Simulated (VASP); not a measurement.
**Ga3BSb2: relaxation of cell and atoms with PBE**

The system is Ga3BSb2.

```
Ga B Sb
1.0
     4.12361    0.00000    0.00000
    -2.06180    3.57115    0.00000
     0.00000    0.00000    8.87919
Ga B Sb
3 1 2
Direct
  0.00000 0.00000 0.50000
  0.66667 0.33333 0.00000
  0.66667 0.33333 0.50000
  0.00000 0.00000 0.00000
  0.33333 0.66667 0.24229
  0.33333 0.66667 0.75771
```

The cell was built by a generator and needn't be a form met in nature.

- Program: VASP 6.6.1
- Task: relaxation of cell and atoms
- Functional: PBE
- Potentials or basis: VASP PAW PBE potentials, release 64 (Ga_d, B, Sb)
- Cutoff: 520 eV
- k mesh: 5 × 5 × 2
- Occupations: gaussian, width 0.15 eV
- Spin: no spin polarisation
- Further INCAR settings: PREC = Normal; ALGO = Fast; EDIFF = 0.0001; IBRION = 2; EDIFFG = -0.08; NSW = 24; ISIF = 3

```json
{"Relaxed volume": "20.22 Å³/atom", "Relaxed cell": "a = 4.140 Å, b = 4.140 Å, c = 8.174 Å, α = 90.00°, β = 90.00°, γ = 120.00°", "Space group after relaxing (to 0.05 Å)": "P-6m2 (No. 187)", "Energy gained by relaxing": "35.8 meV/atom", "Ionic steps": "18", "Pressure after relaxing": "0.1 GPa", "Largest force after relaxing": "0.070 eV/Å", "Band gap on the k mesh": "none (metal or under the smearing width)"}
```

Forces on the atoms (eV/Å):
```
Ga   0.000  0.000  0.000
Ga   0.000  0.000  0.000
Ga   0.000  0.000  0.000
B    0.000  0.000  0.000
Sb   0.000  0.000 -0.070
Sb   0.000  0.000  0.070
```

Stress tensor (GPa, compression positive):
```
0.16 0.00 0.00
0.00 0.16 0.00
0.00 0.00 0.04
```

Step by step:
| step | energy change (eV) | largest force (eV/Å) | pressure (GPa) | volume (Å³) |
| --- | --- | --- | --- | --- |
| 1 | 0.0000 | 0.2535 | -2.98 | 130.75 |
| 2 | -0.1162 | 0.3111 | 0.05 | 123.22 |
| 3 | -0.1210 | 0.3169 | 1.30 | 121.91 |
| 4 | -0.1200 | 0.3156 | 0.22 | 122.34 |
| 5 | -0.1207 | 0.3166 | 0.73 | 122.08 |
| 6 | -0.1687 | 0.2849 | 0.59 | 121.64 |
| 7 | -0.1955 | 0.2594 | 0.36 | 121.13 |
| 8 | -0.1603 | 0.0264 | 0.73 | 119.91 |
| 9 | -0.2006 | 0.2427 | 0.25 | 120.88 |
| 10 | -0.2013 | 0.2175 | 0.46 | 120.70 |
| 11 | -0.2014 | 0.2261 | 0.46 | 120.75 |
| 12 | -0.2089 | 0.1546 | -0.82 | 122.13 |
| 13 | -0.2087 | 0.1624 | -0.04 | 122.05 |
| 14 | -0.2088 | 0.1579 | -0.21 | 122.10 |
| 15 | -0.2135 | 0.1033 | 0.24 | 121.61 |
| 16 | -0.2141 | 0.0860 | 0.28 | 121.48 |
| 17 | -0.2146 | 0.0500 | 0.62 | 121.21 |
| 18 | -0.2145 | 0.0705 | 0.12 | 121.33 |

Final structure:
```yaml
crystal:
  lattice:
    - [4.14000, 0.00000, 0.00000]
    - [-2.07000, 3.58535, 0.00000]
    - [0.00000, 0.00000, 8.17416]
  atoms:
    - { symbol: Ga, position: [0.00000, 0.00000, 0.50000] }
    - { symbol: Ga, position: [0.66667, 0.33333, 0.00000] }
    - { symbol: Ga, position: [0.66667, 0.33333, 0.50000] }
    - { symbol: B, position: [0.00000, 0.00000, 0.00000] }
    - { symbol: Sb, position: [0.33333, 0.66667, 0.23016] }
    - { symbol: Sb, position: [0.33333, 0.66667, 0.76984] }
```

Levels at points of the mesh, in eV from the Fermi level:
| k point | band 24 | band 25 | band 26 | band 27 | band 28 | band 29 |
| --- | --- | --- | --- | --- | --- | --- |
| (0.00, 0.00, 0.00) | -0.17 | 0.44 | 0.79 | 0.79 | 0.99 | 0.99 |
| (0.00, 0.00, 0.50) | 0.06 | 0.06 | 0.42 | 0.42 | 0.72 | 0.72 |

Wall time 110 s on 1 thread of Intel(R) Xeon(R) 6975P-C (Granite Rapids), with other jobs on the host, peak memory 0.2 GiB.

Caveat: the relaxation stopped at a loose force limit of 0.08 eV/Å, so its end isn't a converged minimum. The run has no spin-orbit coupling, so splittings on Sb are missing.
